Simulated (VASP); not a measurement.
# EuMn2P2 (P1) in VASP: single point with PBE

Aim: the single point of EuMn2P2 with PBE.

Everything below comes from runs of VASP 6.6.1. Logs are shortened: lines on timing, memory, paths and dates and some standing lists are left out, and cuts for length are marked.

## (1) The cell of the first run

The typed cell holds 5 atoms: a = 4.195 Å, b = 4.210 Å, c = 7.122 Å, α = 89.85°, β = 89.98°, γ = 59.84°.

## (2) Single point, PBE, collinear spin, ferrimagnetic start

INCAR

```
SYSTEM = EuMn2P2
PREC = Accurate
ENCUT = 520
EDIFF = 1E-6
ISMEAR = 1
SIGMA = 0.0991
LREAL = .False.
LASPH = .True.
NELM = 150
ALGO = Normal
ISIF = 2
LWAVE = .False.
LCHARG = .False.
ISPIN = 2
MAGMOM = 7.3 -0.01 -0.03 3.68 -3.64
LORBIT = 11
LMAXMIX = 6
GGA = PE
NBANDS = 38
```

KPOINTS

```
Automatic mesh
0
Gamma
  5 5 3
  0.5 0 0.5
```

POSCAR

```
EuMn2P2
1.0
    2.0882770000      3.6377320000      0.0007840000
   -2.1040570000      3.6468430000      0.0054120000
   -0.0078580000      0.0060740000      7.1224170000
Eu P Mn
1 2 2
Direct
    0.0333950000      0.9848170000      0.0105820000
    0.3964620000      0.2971920000      0.2705820000
    0.6543040000      0.7167170000      0.7495980000
    0.3512640000      0.2471730000      0.6365560000
    0.7020340000      0.7181030000      0.3305740000
```

Potentials or basis: VASP PAW PBE potentials, release 64 (Eu, P, Mn_pv).

On the command line:

```bash
> cat potpaw_PBE.64/Eu/POTCAR potpaw_PBE.64/P/POTCAR potpaw_PBE.64/Mn_pv/POTCAR > POTCAR
> mpirun -np 1 vasp_std > vasp.out
```

OUTCAR:

```text
SYSTEM = EuMn2P2
   PREC = Accurate
   ENCUT = 520
   EDIFF = 1E-6
   ISMEAR = 1
   LREAL = .False.
   LASPH = .True.
   NELM = 150
   ISIF = 2
   ISPIN = 2
   LORBIT = 11
   GGA = PE

 ion  position               nearest neighbor table
   1  0.033  0.985  0.011-   3 2.93   2 2.96   3 3.01   2 3.08   2 3.11   5 3.15   3 3.24   5 3.34

   2  0.396  0.297  0.271-   5 2.15   5 2.57   4 2.63   5 2.69   1 2.96   1 3.08   1 3.11
   3  0.654  0.717  0.750-   4 2.10   4 2.70   1 2.93   4 2.95   5 2.99   1 3.01   1 3.24
   4  0.351  0.247  0.637-   3 2.10   2 2.63   3 2.70   5 2.93   3 2.95
   5  0.702  0.718  0.331-   2 2.15   2 2.57   2 2.69   4 2.93   3 2.99   1 3.15   1 3.34

  LATTYP: Found a triclinic cell.
 ALAT       =     4.2102908469
 B/A-ratio  =     0.9962541441
 C/A-ratio  =     1.6916702868
 COS(alpha) =     0.0003772326
 COS(beta)  =     0.0025754460
 COS(gamma) =     0.5023960119

  Lattice vectors:

 A1 = (   2.1040570000,  -3.6468430000,  -0.0054120000)
 A2 = (  -2.0882770000,  -3.6377320000,  -0.0007840000)
 A3 = (   0.0078580000,  -0.0060740000,  -7.1224170000)

Analysis of symmetry for initial positions (statically):
=====================================================================
 Subroutine PRICEL returns:
 Original cell was already a primitive cell.

 Routine SETGRP: Setting up the symmetry group for a
 triclinic supercell.

 Subroutine GETGRP returns: Found  1 space group operations
 (whereof  1 operations were pure point group operations)
 out of a pool of  2 trial point group operations.

The static configuration has the point symmetry C_1 .

Analysis of symmetry for dynamics (positions and initial velocities):
=====================================================================
 Subroutine PRICEL returns:
 Original cell was already a primitive cell.

 Routine SETGRP: Setting up the symmetry group for a
 triclinic supercell.

 Subroutine GETGRP returns: Found  1 space group operations
 (whereof  1 operations were pure point group operations)
 out of a pool of  2 trial point group operations.

The dynamic configuration has the point symmetry C_1 .

Analysis of structural, dynamic, and magnetic symmetry:
=====================================================================
 Subroutine PRICEL returns:
 Original cell was already a primitive cell.

 Routine SETGRP: Setting up the symmetry group for a
 triclinic supercell.

 Subroutine GETGRP returns: Found  1 space group operations
 (whereof  1 operations were pure point group operations)
 out of a pool of  2 trial point group operations.

The overall configuration has the point symmetry C_1 .

 Subroutine INISYM returns: Found  1 space group operations
 (whereof  1 operations are pure point group operations),
 and found     1 'primitive' translations

----------------------------------------------------------------------------------------

                                     Primitive cell

  volume of cell :     108.7563

  direct lattice vectors                    reciprocal lattice vectors
     2.088277000  3.637732000  0.000784000     0.238830235  0.137793603  0.000145986
    -2.104057000  3.646843000  0.005412000    -0.238233817  0.136760624 -0.000379467
    -0.007858000  0.006074000  7.122417000     0.000154734 -0.000119086  0.140402049

  length of vectors
     4.194519704  4.210290847  7.122423925     0.275729903  0.274697950  0.140402185

  position of ions in fractional coordinates (direct lattice)
     0.033395000  0.984817000  0.010582000
     0.396462000  0.297192000  0.270582000
     0.654304000  0.716717000  0.749598000
     0.351264000  0.247173000  0.636556000
     0.702034000  0.718103000  0.330574000

  ion indices of the primitive-cell ions
   primitive index   ion index
                 1           1
                 2           2
                 3           3
                 4           4
                 5           5

----------------------------------------------------------------------------------------

 KPOINTS: Automatic mesh

Automatic generation of k-mesh.
 Grid dimensions read from file:
 generate k-points for:    5    5    3

 Generating k-lattice:

  Cartesian coordinates                     Fractional coordinates (reciprocal lattice)
     0.047766047  0.027558721  0.000029197     0.200000000  0.000000000  0.000000000
    -0.047646763  0.027352125 -0.000075893    -0.000000000  0.200000000  0.000000000
     0.000051578 -0.000039695  0.046800683     0.000000000  0.000000000  0.333333333

  Length of vectors
     0.055145981  0.054939590  0.046800728

  Shift w.r.t. Gamma in fractional coordinates (k-lattice)
     0.500000000  0.000000000  0.500000000

 Subroutine IBZKPT returns following result:
 ===========================================

 Found     38 irreducible k-points:

 Following reciprocal coordinates:
            Coordinates               Weight
  0.100000 -0.000000  0.166667      2.000000
  0.300000 -0.000000  0.166667      2.000000
  0.500000 -0.000000  0.166667      2.000000
 -0.300000  0.000000  0.166667      2.000000
 -0.100000  0.000000  0.166667      2.000000
  0.100000  0.200000  0.166667      2.000000
[... 16 lines left out ...]
  0.500000 -0.200000  0.166667      2.000000
 -0.300000 -0.200000  0.166667      2.000000
 [... further k-points ...]
   k-points           NKPTS =     38   k-points in BZ     NKDIM =     38   number of bands    NBANDS=     38
   number of dos      NEDOS =    301   number of ions     NIONS =      5
   total plane-waves  NPLWV =  55296
   dimension x,y,z NGX =    32 NGY =   32 NGZ =   54
   dimension x,y,z NGXF=    64 NGYF=   64 NGZF=  108
   ions per type =               1   2   2
   NGX,Y,Z   is equivalent  to a cutoff of  12.68, 12.64, 12.60 a.u.
   NGXF,Y,Z  is equivalent  to a cutoff of  25.37, 25.27, 25.21 a.u.
 SYSTEM =  EuMn2P2
   PREC   = accura    normal or accurate (medium, high low for compatibility)
   ISTART =      0    job   : 0-new  1-cont  2-samecut
   ICHARG =      2    charge: 1-file 2-atom 10-const
   ISPIN  =      2    spin polarized calculation?
   LNONCOLLINEAR =      F non collinear calculations
   LSORBIT =      F    spin-orbit coupling
   LASPH  =      T    aspherical Exc in radial PAW
   ENCUT  =  520.0 eV  38.22 Ry    6.18 a.u.   7.80  7.83 13.24*2*pi/ulx,y,z
   NELM   =    150;   NELMIN=  2; NELMDL= -5     # of ELM steps
   EDIFF  = 0.1E-05   stopping-criterion for ELM
   LREAL  =      F    real-space projection
   EDIFFG = 0.1E-04   stopping-criterion for IOM
   NSW    =      0    number of steps for IOM
   IBRION =     -1    ionic relax: 0-MD 1-quasi-New 2-CG
   NFREE  =      0    steps in history (QN), initial steepest desc. (CG)
   ISIF   =      2    stress and relaxation
   ISYM   =      2    0-nonsym 1-usesym 2-fastsym
   POTIM  = 0.5000    time-step for ionic-motion
   TEBEG  =    0.0;   TEEND  =   0.0 temperature during run
   PSTRESS=    0.0 pullay stress
   NELECT =      53.0000    total number of electrons
   NUPDOWN=      -1.0000    fix difference up-down
   EMIN   =  10.00;   EMAX   =-10.00  energy-range for DOS
   EFERMI =   0.00;   METHOD = LEGACY
   ISMEAR =     1;   SIGMA  =   0.10  broadening in eV -4-tet -1-fermi 0-gaus
   EFERMI_NEDOS =   21; number of points for ismear=-14 and -15
   IALGO  =     38    algorithm
   IMIX   =      4    mixing-type and parameters
     AMIX     =   0.40;   BMIX     =  1.00
     AMIX_MAG =   1.60;   BMIX_MAG =  1.00
  volume/ion in A,a.u.               =      21.75       146.78
  Fermi-wavevector in a.u.,A,eV,Ry     =   1.288295  2.434524 22.581637  1.659703
  Thomas-Fermi vector in A             =   2.420257
   LORBIT       =     11    0 simple, 1 ext, 2 COOP (PROOUT), +10 PAW based schemes
   GGA     = PE    functional components
   LHFCALC =     F    Hartree Fock is set to
   AEXX    =    0.0000 exact exchange contribution
   IVDW    =     0    specifies the selected vdW correction
   LEPSILON=     F    determine dielectric tensor
   LRPA    =     F    only Hartree local field effects (RPA)
 spin polarized calculation
 Methfessel and Paxton  Order N= 1 SIGMA  =   0.10
  energy-cutoff  :      520.00
  volume of cell :      108.76
 maximum number of plane-waves:      2961
   NGX = 15   NGY = 15   NGZ = 27

 number of electron      52.9999995 magnetization       6.9945244

 Free energy of the ion-electron system (eV)
  ---------------------------------------------------
  ext. energy  EPLUGINS =         0.00000000
  ---------------------------------------------------
  free energy    TOTEN  =       -42.06804322 eV

  energy without entropy =      -42.06877751  energy(sigma->0) =      -42.06828798

 E-fermi :   4.8353     XC(G=0): -10.0718

 val. band max:        4.8303147678   @ k =   0.5000   0.4000   0.1667
 cond. band min:       4.8446329788   @ k =   0.5000  -0.2000   0.1667
 fundamental gap:      0.0143182110
 Fermi energy:         4.8352520733

 spin component 1

 k-point     1 :       0.1000   -0.0000    0.1667
  band No.  band energies     occupation
      1     -45.6432      1.00000
      2     -45.4359      1.00000
      3     -45.3701      1.00000
      4     -41.5038      1.00000
      5     -41.3961      1.00000
      6     -41.3806      1.00000
[... 973 lines left out ...]
     37       7.9569      0.00000
     38       8.3245      0.00000

 [... further k-points ...]

 spin component 2

 k-point     1 :       0.1000   -0.0000    0.1667
  band No.  band energies     occupation
      1     -45.3517      1.00000
      2     -45.2403      1.00000
      3     -45.1678      1.00000
      4     -41.6580      1.00000
      5     -41.5124      1.00000
      6     -41.4719      1.00000
[... 973 lines left out ...]
     37       9.2718      0.00000
     38       9.5172      0.00000

 [... further k-points ...]
[... 5 lines left out ...]
  --------------------------------------------------------------------------------------
  -------------------------------------------------------------------------------------
  Total        2.5842789     -2.0975113     -4.4515401     -3.0729073     -1.5519901      2.1345147
  in kB       38.0710936    -30.9001284    -65.5792229    -45.2694724    -22.8636157     31.4452554
  external PRESSURE =     -19.4694192 kB  Pullay stress =       0.0000000 kB

 VOLUME and BASIS-vectors are now :
 -----------------------------------------------------------------------------
  energy-cutoff  :      520.00
  volume of cell :      108.76
      direct lattice vectors                 reciprocal lattice vectors
     2.088277000  3.637732000  0.000784000     0.238830235  0.137793603  0.000145986
    -2.104057000  3.646843000  0.005412000    -0.238233817  0.136760624 -0.000379467
    -0.007858000  0.006074000  7.122417000     0.000154734 -0.000119086  0.140402049

 POSITION                                       TOTAL-FORCE (eV/Angst)
 -----------------------------------------------------------------------------------
     -2.00246      3.71302      0.08073        -0.144552      0.161813     -0.216928
      0.20049      2.52768      1.92912        -2.341787      0.995883      0.263461
     -0.14754      4.99849      5.34334         3.136256     -1.357008      0.166783
      0.20847      2.18307      4.53543        -2.875593      1.641328     -1.660238
     -0.04749      5.17463      2.35892         2.225677     -1.442016      1.446923
 -----------------------------------------------------------------------------------
    total drift:                                0.000366     -0.000842      0.001381

  FREE ENERGIE OF THE ION-ELECTRON SYSTEM (eV)
  ---------------------------------------------------
  free  energy   TOTEN  =       -42.0680432188 eV

  energy  without entropy=      -42.0687775066  energy(sigma->0) =      -42.06828798

 total charge

# of ion       s       p       d       f       tot
--------------------------------------------------
    1        2.036   5.745   0.383   6.550  14.713
    2        1.022   1.509   0.000   0.000   2.532
    3        1.035   1.497   0.000   0.000   2.533
    4        0.295   6.229   4.993   0.000  11.516
    5        0.299   6.226   5.007   0.000  11.531
--------------------------------------------------
tot          4.688  21.205  10.382   6.550  42.825

 magnetization (x)

# of ion       s       p       d       f       tot
--------------------------------------------------
    1       -0.011  -0.110   0.092   6.514   6.486
    2       -0.001   0.001   0.000   0.000   0.000
    3       -0.008  -0.049   0.000   0.000  -0.057
    4        0.049   0.051   3.641   0.000   3.741
    5       -0.052  -0.047  -3.555   0.000  -3.654
--------------------------------------------------
tot         -0.021  -0.155   0.178   6.514   6.516
```

Run time: 21 min. Hardware: 1 thread of Intel Xeon Platinum 8488C (Sapphire Rapids), shared host; peak memory 0.46 GiB.

Results:

```yaml
Free_energy: -42.0680 eV
Pressure: -1.9 GPa
Largest_force: 3.704 eV/Å
Band_gap_on_the_k_mesh: zero (filled and empty bands overlap)
Net_moment: 6.99 μB per cell
Site_moments: Eu +6.49; P +0.00, -0.06; Mn +3.74, -3.65 μB
Valence_electrons_inside_the_program's_atomic_spheres: Eu 14.71; P 2.53; Mn 11.52, 11.53
```

Forces in eV/Å, atoms in the order of the input:
```
Eu  -0.145  0.162 -0.217
P   -2.342  0.996  0.263
P    3.136 -1.357  0.167
Mn  -2.876  1.641 -1.660
Mn   2.226 -1.442  1.447
```

Stress tensor (GPa, compression positive):
```
 3.81 -4.53  3.14
-4.53 -3.09 -2.29
 3.14 -2.29 -6.56
```

Levels at points of the mesh, in eV from the Fermi level:
Spin up:
```tsv
k point	band 28	band 29	band 30	band 31	band 32	band 33
(0.50, 0.00, 0.50)	-0.37	-0.34	-0.11	0.30	0.64	0.74
```
Spin down:
```
           k point  band 20  band 21  band 22  band 23  band 24  band 25  band 26  band 27
(0.50, 0.00, 0.50)    -2.36    -1.82    -1.34    -0.88     0.22     0.49     1.09     1.18
```

Caveat: the stress differs along the axes, from -7 to 4 GPa; spin-orbit coupling is left out, which moves the levels of the heavy elements; semilocal functionals describe open f shells poorly, which spoils levels, moments and volumes; forces of over 1 eV/Å act on the atoms, so gaps and moduli don't describe the material at rest.
